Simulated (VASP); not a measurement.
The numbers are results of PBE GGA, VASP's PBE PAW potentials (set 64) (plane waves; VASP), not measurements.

A VASP calculation is set up with these files.

### KPOINTS
```
Automatic mesh
0
Gamma
4 4 4
0 0 0
```

**INCAR**
```
SYSTEM = Zn8SSe7
PREC = Accurate
ENCUT = 400
EDIFF = 1E-6
NELM = 100
ALGO = Normal
LREAL = Auto
LASPH = .TRUE.
ISMEAR = 0
SIGMA = 0.05
GGA = PE
LMAXMIX = 4
LWAVE = .TRUE.
LCHARG = .FALSE.
```

**POSCAR**
```
Zn8SSe7
1
    0.0000000000     5.6929828697     5.6929828697
    5.6929828697     0.0000000000     5.6929828697
    5.6929828697     5.6929828697     0.0000000000
Zn Se S
8 7 1
Direct
  0.0035376294   0.9893871119   0.0035376294
  0.0004736289   0.9998421237   0.4998421237
  0.0035376294   0.5035376294   0.0035376294
  0.0035376294   0.5035376294   0.4893871119
  0.4998421237   0.9998421237   0.0004736289
  0.4998421237   0.9998421237   0.4998421237
  0.4893871119   0.5035376294   0.0035376294
  0.4998421237   0.5004736289   0.4998421237
  0.1246413567   0.1253586433   0.1246413567
  0.1246413567   0.1253586433   0.6253586433
  0.1246413567   0.6246413567   0.6253586433
  0.6253586433   0.1253586433   0.1246413567
  0.6250000000   0.1250000000   0.6250000000
  0.6253586433   0.6246413567   0.1246413567
  0.6253586433   0.6246413567   0.6253586433
  0.1250000000   0.6250000000   0.1250000000
```

POTCAR, in this order: Zn Se S (PBE.64 set). Program: vasp_std.

Output of the run:

File OSZICAR:
```
       N       E                     dE             d eps       ncg     rms          rms(c)
DAV:   1     0.111363428674E+04    0.11136E+04   -0.54930E+04  1376   0.161E+03
DAV:   2     0.123613563581E+03   -0.99002E+03   -0.94951E+03  1376   0.402E+02
DAV:   3    -0.415402465776E+02   -0.16515E+03   -0.16130E+03  1536   0.153E+02
DAV:   4    -0.512837376937E+02   -0.97435E+01   -0.96628E+01  1570   0.364E+01
DAV:   5    -0.514568851342E+02   -0.17315E+00   -0.17279E+00  1520   0.474E+00    0.141E+01
DAV:   6    -0.489822846836E+02    0.24746E+01   -0.57221E+00  2020   0.355E+01    0.107E+01
DAV:   7    -0.490221711302E+02   -0.39886E-01   -0.52530E+00  1552   0.682E+00    0.414E+00
DAV:   8    -0.489912527558E+02    0.30918E-01   -0.30751E-01  1722   0.576E+00    0.160E+00
DAV:   9    -0.489961975860E+02   -0.49448E-02   -0.77067E-02  1704   0.354E+00    0.450E-01
DAV:  10    -0.489956056129E+02    0.59197E-03   -0.61444E-03  1682   0.155E+00    0.289E-01
DAV:  11    -0.489960765202E+02   -0.47091E-03   -0.39493E-03  1776   0.523E-01    0.132E-01
DAV:  12    -0.489964664164E+02   -0.38990E-03   -0.14293E-03  1552   0.394E-01    0.692E-02
DAV:  13    -0.489965532313E+02   -0.86815E-04   -0.49712E-04  1648   0.554E-01    0.517E-02
DAV:  14    -0.489965420232E+02    0.11208E-04   -0.11630E-04  1544   0.205E-01    0.228E-02
DAV:  15    -0.489965449223E+02   -0.28991E-05   -0.58223E-05  1770   0.879E-02    0.725E-03
DAV:  16    -0.489965480479E+02   -0.31256E-05   -0.32504E-05  1504   0.316E-02    0.761E-03
DAV:  17    -0.489965484790E+02   -0.43103E-06   -0.15410E-06   882   0.278E-02
   1 F= -.48996548E+02 E0= -.48996548E+02  d E =-.449843E-12
```

OUTCAR:
```
------------------------ aborting loop because EDIFF is reached ----------------------------------------
  FORCE on cell =-STRESS in cart. coord.  units (eV):
  Direction    XX          YY          ZZ          XY          YZ          ZX
  --------------------------------------------------------------------------------------
  Total        0.1867499      0.1867499      0.1867499      0.0000000     -0.0000000     -0.0000000
  in kB        0.8108141      0.8108141      0.8108141      0.0000000     -0.0000000     -0.0000000
  external PRESSURE =       0.8108141 kB  Pullay stress =       0.0000000 kB
  volume of cell :      369.02
      direct lattice vectors                 reciprocal lattice vectors
     0.000000000  5.692982870  5.692982870    -0.087827420  0.087827420  0.087827420
     5.692982870  0.000000000  5.692982870     0.087827420 -0.087827420  0.087827420
     5.692982870  5.692982870  0.000000000     0.087827420  0.087827420 -0.087827420
 POSITION                                       TOTAL-FORCE (eV/Angst)
 -----------------------------------------------------------------------------------
      5.65270      0.04028      5.65270         0.000163     -0.000163      0.000163
      8.53768      2.84829      5.69478        -0.008903      0.008903      0.008903
      2.88677      0.04028      2.88677        -0.000163     -0.000163     -0.000163
      5.65270      2.80621      2.88677         0.000163      0.000163     -0.000163
      5.69478      2.84829      8.53768         0.008903      0.008903     -0.008903
      8.53768      5.69119      8.53768        -0.008903     -0.008903     -0.008903
      2.88677      2.80621      5.65270        -0.000163      0.000163      0.000163
      5.69478      5.69119      5.69478         0.008903     -0.008903      0.008903
      1.42325      1.41916      1.42325         0.000000     -0.019139     -0.000000
      4.27382      4.26974      1.42325         0.019139     -0.000000     -0.000000
      7.11623      4.26974      4.26565         0.000000     -0.000000     -0.019139
      1.42325      4.26974      4.27382         0.000000     -0.000000      0.019139
      4.26974      7.11623      4.26974         0.000000      0.000000     -0.000000
      4.26565      4.26974      7.11623        -0.019139     -0.000000     -0.000000
      7.11623      7.12031      7.11623         0.000000      0.019139     -0.000000
      4.26974      1.42325      4.26974         0.000000      0.000000     -0.000000
 -----------------------------------------------------------------------------------
    total drift:                               -0.000020     -0.000020     -0.000011
  FREE ENERGIE OF THE ION-ELECTRON SYSTEM (eV)
  ---------------------------------------------------
  free  energy   TOTEN  =       -48.9965484790 eV

  energy  without entropy=      -48.9965484790  energy(sigma->0) =      -48.99654848
```
(Selected blocks of OUTCAR.)
